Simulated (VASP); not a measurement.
OSZICAR of a VASP run on B$_{31}$N$_{31}$Si:

OSZICAR:
```
...
RMM:   7    -0.525004745417E+03    0.74661E-02   -0.57890E-02   641   0.462E-01    0.316E-01
RMM:   8    -0.525005177805E+03   -0.43239E-03   -0.54867E-03   640   0.208E-01    0.124E-01
RMM:   9    -0.525005326329E+03   -0.14852E-03   -0.22847E-03   641   0.979E-02    0.125E-01
RMM:  10    -0.525005204817E+03    0.12151E-03   -0.54257E-04   641   0.533E-02    0.312E-02
RMM:  11    -0.525005213426E+03   -0.86096E-05   -0.30630E-04   635   0.327E-02    0.160E-02
RMM:  12    -0.525005208996E+03    0.44304E-05   -0.28359E-05   427   0.137E-02
   3 F= -.52500521E+03 E0= -.52500521E+03  d E =-.471927E+01  mag=     3.0000
       N       E                     dE             d eps       ncg     rms          rms(c)
DAV:   1    -0.525872834757E+03   -0.86762E+00   -0.15313E+02   640   0.352E+01    0.339E+00
RMM:   2    -0.526090044946E+03   -0.21721E+00   -0.30398E+00   640   0.480E+00    0.147E+00
RMM:   3    -0.526105721895E+03   -0.15677E-01   -0.38274E-01   645   0.165E+00    0.116E+00
RMM:   4    -0.526098979325E+03    0.67426E-02   -0.63932E-02   643   0.643E-01    0.633E-01
RMM:   5    -0.526101447304E+03   -0.24680E-02   -0.16731E-02   643   0.328E-01    0.255E-01
RMM:   6    -0.526101574674E+03   -0.12737E-03   -0.33552E-03   660   0.123E-01    0.139E-01
RMM:   7    -0.526101606874E+03   -0.32200E-04   -0.17497E-03   642   0.859E-02    0.551E-02
RMM:   8    -0.526101603905E+03    0.29691E-05   -0.19074E-04   639   0.375E-02    0.304E-02
RMM:   9    -0.526101606525E+03   -0.26193E-05   -0.13899E-04   636   0.244E-02    0.170E-02
RMM:  10    -0.526101604372E+03    0.21524E-05   -0.16379E-05   409   0.108E-02
   4 F= -.52610160E+03 E0= -.52610160E+03  d E =-.109640E+01  mag=     3.0000
       N       E                     dE             d eps       ncg     rms          rms(c)
DAV:   1    -0.526134836257E+03   -0.33230E-01   -0.34626E+00   736   0.527E+00    0.434E-01
RMM:   2    -0.526139446881E+03   -0.46106E-02   -0.67041E-02   640   0.704E-01    0.221E-01
RMM:   3    -0.526139791516E+03   -0.34464E-03   -0.93970E-03   649   0.246E-01    0.143E-01
RMM:   4    -0.526139680797E+03    0.11072E-03   -0.15936E-03   642   0.984E-02    0.764E-02
RMM:   5    -0.526139735531E+03   -0.54733E-04   -0.33569E-04   646   0.457E-02    0.299E-02
RMM:   6    -0.526139738860E+03   -0.33291E-05   -0.78588E-05   525   0.178E-02
   5 F= -.52613974E+03 E0= -.52613974E+03  d E =-.113453E+01  mag=     3.0000
       N       E                     dE             d eps       ncg     rms          rms(c)
DAV:   1    -0.526480451265E+03   -0.34072E+00   -0.11317E+02   640   0.299E+01    0.244E+00
RMM:   2    -0.526593961220E+03   -0.11351E+00   -0.17514E+00   640   0.362E+00    0.105E+00
RMM:   3    -0.526598673297E+03   -0.47121E-02   -0.25286E-01   645   0.130E+00    0.719E-01
RMM:   4    -0.526597356976E+03    0.13163E-02   -0.43631E-02   646   0.512E-01    0.430E-01
RMM:   5    -0.526598288404E+03   -0.93143E-03   -0.82062E-03   652   0.231E-01    0.170E-01
RMM:   6    -0.526598442897E+03   -0.15449E-03   -0.19343E-03   655   0.937E-02    0.684E-02
RMM:   7    -0.526598473328E+03   -0.30431E-04   -0.39125E-04   652   0.440E-02    0.284E-02
RMM:   8    -0.526598486197E+03   -0.12869E-04   -0.76078E-05   519   0.201E-02    0.146E-02
RMM:   9    -0.526598485900E+03    0.29681E-06   -0.15065E-05   406   0.889E-03
   6 F= -.52659849E+03 E0= -.52659849E+03  d E =-.458747E+00  mag=     3.0000
       N       E                     dE             d eps       ncg     rms          rms(c)
DAV:   1    -0.526601806442E+03   -0.33202E-02   -0.83488E-01   736   0.257E+00    0.187E-01
RMM:   2    -0.526602595049E+03   -0.78861E-03   -0.12453E-02   640   0.302E-01    0.899E-02
RMM:   3    -0.526602626973E+03   -0.31924E-04   -0.19024E-03   645   0.110E-01    0.537E-02
RMM:   4    -0.526602625187E+03    0.17863E-05   -0.33751E-04   645   0.443E-02    0.316E-02
RMM:   5    -0.526602633056E+03   -0.78686E-05   -0.61555E-05   503   0.191E-02
   7 F= -.52660263E+03 E0= -.52660263E+03  d E =-.462894E+00  mag=     3.0000
       N       E                     dE             d eps       ncg     rms          rms(c)
DAV:   1    -0.526697003283E+03   -0.94378E-01   -0.28569E+01   656   0.152E+01    0.110E+00
RMM:   2    -0.526727004734E+03   -0.30001E-01   -0.46358E-01   640   0.189E+00    0.561E-01
RMM:   3    -0.526727439748E+03   -0.43501E-03   -0.65858E-02   644   0.675E-01    0.325E-01
RMM:   4    -0.526727351198E+03    0.88550E-04   -0.13144E-02   646   0.277E-01    0.194E-01
RMM:   5    -0.526727677239E+03   -0.32604E-03   -0.23036E-03   657   0.124E-01    0.828E-02
RMM:   6    -0.526727691189E+03   -0.13950E-04   -0.50816E-04   651   0.488E-02    0.309E-02
RMM:   7    -0.526727710028E+03   -0.18838E-04   -0.11218E-04   588   0.249E-02    0.117E-02
RMM:   8    -0.526727712023E+03   -0.19951E-05   -0.19473E-05   414   0.105E-02
   8 F= -.52672771E+03 E0= -.52672771E+03  d E =-.125079E+00  mag=     3.0000
       N       E                     dE             d eps       ncg     rms          rms(c)
DAV:   1    -0.526728219945E+03   -0.50992E-03   -0.13055E-01   736   0.103E+00    0.737E-02
RMM:   2    -0.526728355438E+03   -0.13549E-03   -0.21156E-03   640   0.127E-01    0.381E-02
RMM:   3    -0.526728356693E+03   -0.12548E-05   -0.30166E-04   643   0.455E-02    0.219E-02
RMM:   4    -0.526728356525E+03    0.16736E-06   -0.64718E-05   529   0.190E-02
   9 F= -.52672836E+03 E0= -.52672836E+03  d E =-.125723E+00  mag=     3.0000
       N       E                     dE             d eps       ncg     rms          rms(c)
DAV:   1    -0.526754227138E+03   -0.25870E-01   -0.91458E+00   656   0.862E+00    0.651E-01
RMM:   2    -0.526762503874E+03   -0.82767E-02   -0.14828E-01   640   0.107E+00    0.327E-01
RMM:   3    -0.526762661385E+03   -0.15751E-03   -0.23301E-02   645   0.392E-01    0.188E-01
RMM:   4    -0.526762726099E+03   -0.64714E-04   -0.43154E-03   648   0.158E-01    0.110E-01
RMM:   5    -0.526762829241E+03   -0.10314E-03   -0.73749E-04   653   0.715E-02    0.507E-02
RMM:   6    -0.526762836652E+03   -0.74106E-05   -0.16831E-04   623   0.282E-02    0.165E-02
RMM:   7    -0.526762841551E+03   -0.48993E-05   -0.32978E-05   444   0.138E-02
  10 F= -.52676284E+03 E0= -.52676284E+03  d E =-.344850E-01  mag=     3.0000
       N       E                     dE             d eps       ncg     rms          rms(c)
DAV:   1    -0.526764796166E+03   -0.19595E-02   -0.36815E-01   704   0.173E+00    0.130E-01
RMM:   2    -0.526765115071E+03   -0.31891E-03   -0.59015E-03   640   0.214E-01    0.654E-02
RMM:   3    -0.526765118354E+03   -0.32822E-05   -0.93511E-04   645   0.783E-02    0.373E-02
RMM:   4    -0.526765120594E+03   -0.22404E-05   -0.17168E-04   644   0.313E-02    0.215E-02
RMM:   5    -0.526765124196E+03   -0.36025E-05   -0.28105E-05   436   0.141E-02
  11 F= -.52676512E+03 E0= -.52676512E+03  d E =-.367677E-01  mag=     3.0000
       N       E                     dE             d eps       ncg     rms          rms(c)
DAV:   1    -0.526770478856E+03   -0.53583E-02   -0.20926E+00   672   0.415E+00    0.318E-01
RMM:   2    -0.526772299785E+03   -0.18209E-02   -0.35569E-02   640   0.528E-01    0.159E-01
RMM:   3    -0.526772271962E+03    0.27824E-04   -0.55105E-03   644   0.191E-01    0.904E-02
RMM:   4    -0.526772296521E+03   -0.24560E-04   -0.10616E-03   648   0.744E-02    0.465E-02
RMM:   5    -0.526772311941E+03   -0.15420E-04   -0.16276E-04   639   0.325E-02    0.246E-02
RMM:   6    -0.526772314278E+03   -0.23365E-05   -0.39478E-05   455   0.135E-02
  12 F= -.52677231E+03 E0= -.52677231E+03  d E =-.719008E-02  mag=     3.0000
       N       E                     dE             d eps       ncg     rms          rms(c)
DAV:   1    -0.526773174340E+03   -0.86240E-03   -0.13875E-01   704   0.107E+00    0.815E-02
RMM:   2    -0.526773290512E+03   -0.11617E-03   -0.23358E-03   640   0.135E-01    0.410E-02
RMM:   3    -0.526773286794E+03    0.37178E-05   -0.36212E-04   644   0.490E-02    0.233E-02
RMM:   4    -0.526773287940E+03   -0.11459E-05   -0.70326E-05   544   0.195E-02
  13 F= -.52677329E+03 E0= -.52677329E+03  d E =-.816374E-02  mag=     3.0000
       N       E                     dE             d eps       ncg     rms          rms(c)
DAV:   1    -0.526774469971E+03   -0.11832E-02   -0.46933E-01   688   0.195E+00    0.139E-01
RMM:   2    -0.526774939123E+03   -0.46915E-03   -0.77626E-03   640   0.245E-01    0.716E-02
RMM:   3    -0.526774933821E+03    0.53029E-05   -0.10972E-03   645   0.865E-02    0.401E-02
RMM:   4    -0.526774931608E+03    0.22129E-05   -0.20950E-04   648   0.339E-02    0.161E-02
RMM:   5    -0.526774934334E+03   -0.27259E-05   -0.30849E-05   439   0.140E-02
  14 F= -.52677493E+03 E0= -.52677493E+03  d E =-.164639E-02  mag=     3.0000
       N       E                     dE             d eps       ncg     rms          rms(c)
DAV:   1    -0.526774985910E+03   -0.54302E-04   -0.12669E-02   752   0.321E-01    0.226E-02
RMM:   2    -0.526774996972E+03   -0.11062E-04   -0.20085E-04   640   0.394E-02    0.117E-02
RMM:   3    -0.526774996306E+03    0.66588E-06   -0.27778E-05   438   0.138E-02    0.658E-03
RMM:   4    -0.526774996131E+03    0.17517E-06   -0.43641E-06   371   0.512E-03
  15 F= -.52677500E+03 E0= -.52677500E+03  d E =-.170819E-02  mag=     3.0000
       N       E                     dE             d eps       ncg     rms          rms(c)
DAV:   1    -0.526775290823E+03   -0.29452E-03   -0.83594E-02   688   0.822E-01    0.610E-02
RMM:   2    -0.526775390838E+03   -0.10001E-03   -0.14497E-03   640   0.106E-01    0.313E-02
RMM:   3    -0.526775392607E+03   -0.17686E-05   -0.19514E-04   648   0.368E-02    0.185E-02
RMM:   4    -0.526775391080E+03    0.15268E-05   -0.38507E-05   458   0.146E-02
  16 F= -.52677539E+03 E0= -.52677539E+03  d E =-.394949E-03  mag=     3.0000
```

### Question
Which electronic solver shows in the log?

### Answer
It is blocked Davidson (DAV) for the opening step of each ionic step shown in full, and then RMM-DIIS (RMM). The INCAR had ALGO = Fast.

### Question
How was spin treated?

### Answer
Collinear spin (ISPIN = 2): the summary line carries one mag value, 3.00 μB in the cell.

### Question
Can the final energy be trusted as converged?

### Answer
The calculation finished and met its thresholds. It stopped with EDIFF = 1E-5, NELM = 100, NSW = 70 and EDIFFG = -0.03 after 16 ionic steps (PBE GGA, plane waves, VASP's PBE PAW potentials (set 64)).  The cell is charged, with a uniform compensating background. The supercell is sampled at Γ alone, which is coarse: total energies, pressure and levels can be off, energies of defects by several tenths of an eV.

The cell is a supercell with a defect, built from BN (zinc blende): Si_B-vac_N, charge -1. The total moment is imposed (NUPDOWN), so this need not be the lowest spin state.
